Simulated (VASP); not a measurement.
Level of theory: r2SCAN meta-GGA, VASP's PBE PAW potentials (set 64) (plane waves; VASP).

Input for VASP

### POSCAR
```
Mg2Ge
1
    0.0000000000     3.1477254382     3.1477254382
    3.1477254382     0.0000000000     3.1477254382
    3.1477254382     3.1477254382     0.0000000000
Mg Ge
2 1
Direct
  0.2500000000   0.2500000000   0.2500000000
  0.7500000000   0.7500000000   0.7500000000
  0.0000000000   0.0000000000   0.0000000000
```

### INCAR
```
ALGO = Normal
EDIFF = 1E-7
ENCUT = 520
ISIF = 2
ISMEAR = 0
LASPH = .TRUE.
LCHARG = .FALSE.
LMAXMIX = 4
LMIXTAU = .TRUE.
LREAL = .FALSE.
LWAVE = .FALSE.
METAGGA = R2SCAN
NELM = 100
PREC = Accurate
SIGMA = 0.05
SYSTEM = Mg2Ge
```

KPOINTS:
```
Automatic mesh
0
Gamma
6 6 6
0 0 0
```

POTCAR, in this order: Mg Ge_d (PBE.64 set). Program: vasp_std.

Output of the run:

**OSZICAR**
```
       N       E                     dE             d eps       ncg     rms          rms(c)
DAV:   1     0.712837402188E+02    0.71284E+02   -0.95147E+03   441   0.244E+03
DAV:   2    -0.135851646592E+02   -0.84869E+02   -0.81799E+02   426   0.497E+02
DAV:   3    -0.247054958130E+02   -0.11120E+02   -0.10912E+02   531   0.106E+02
DAV:   4    -0.250327205247E+02   -0.32722E+00   -0.32717E+00   471   0.193E+01
DAV:   5    -0.250401420538E+02   -0.74215E-02   -0.74211E-02   534   0.318E+00    0.359E+00
DAV:   6    -0.232669433364E+02    0.17732E+01   -0.89193E-01   501   0.772E+00    0.192E+00
DAV:   7    -0.232167239335E+02    0.50219E-01   -0.53070E-01   486   0.565E+00    0.542E-01
DAV:   8    -0.235400238326E+02   -0.32330E+00   -0.26410E-01   456   0.650E+00    0.380E-01
DAV:   9    -0.232028057532E+02    0.33722E+00   -0.87320E-02   416   0.335E+00    0.176E-01
DAV:  10    -0.231976915589E+02    0.51142E-02   -0.61679E-03   476   0.696E-01    0.121E-01
DAV:  11    -0.231971018011E+02    0.58976E-03   -0.24471E-03   466   0.821E-01    0.290E-02
DAV:  12    -0.232014356463E+02   -0.43338E-02   -0.39886E-03   416   0.669E-01    0.199E-02
DAV:  13    -0.232017401296E+02   -0.30448E-03   -0.48435E-04   431   0.202E-01    0.177E-02
DAV:  14    -0.232016091360E+02    0.13099E-03   -0.17720E-04   426   0.162E-01    0.129E-02
DAV:  15    -0.232015304146E+02    0.78721E-04   -0.50010E-05   486   0.805E-02    0.576E-03
DAV:  16    -0.232017112373E+02   -0.18082E-03   -0.90811E-05   416   0.777E-02    0.112E-02
DAV:  17    -0.232017242465E+02   -0.13009E-04   -0.82097E-06   461   0.281E-02    0.986E-03
DAV:  18    -0.232017242428E+02    0.37016E-08   -0.10348E-07   438   0.258E-03
   1 F= -.23201724E+02 E0= -.23201724E+02  d E =-.634827E-10
```

OUTCAR:
```
------------------------ aborting loop because EDIFF is reached ----------------------------------------
  FORCE on cell =-STRESS in cart. coord.  units (eV):
  Direction    XX          YY          ZZ          XY          YZ          ZX
  --------------------------------------------------------------------------------------
  Total        0.7357035      0.7357035      0.7357035      0.0000000      0.0000000     -0.0000000
  in kB       18.8970003     18.8970003     18.8970003      0.0000000      0.0000000     -0.0000000
  external PRESSURE =      18.8970003 kB  Pullay stress =       0.0000000 kB
  volume of cell :       62.38
      direct lattice vectors                 reciprocal lattice vectors
     0.000000000  3.147725438  3.147725438    -0.158844858  0.158844858  0.158844858
     3.147725438  0.000000000  3.147725438     0.158844858 -0.158844858  0.158844858
     3.147725438  3.147725438  0.000000000     0.158844858  0.158844858 -0.158844858
 POSITION                                       TOTAL-FORCE (eV/Angst)
 -----------------------------------------------------------------------------------
      1.57386      1.57386      1.57386         0.000000      0.000000      0.000000
      4.72159      4.72159      4.72159        -0.000000     -0.000000     -0.000000
      0.00000      0.00000      0.00000         0.000000      0.000000      0.000000
 -----------------------------------------------------------------------------------
    total drift:                               -0.000000      0.000000     -0.000000
  FREE ENERGIE OF THE ION-ELECTRON SYSTEM (eV)
  ---------------------------------------------------
  free  energy   TOTEN  =       -23.2017242428 eV

  energy  without entropy=      -23.2017242427  energy(sigma->0) =      -23.20172424
```
(Selected blocks of OUTCAR.)

The compound is Mg2Ge in the antifluorite structure. This cell is one point of a volume scan, at 0.97 of the reference volume.
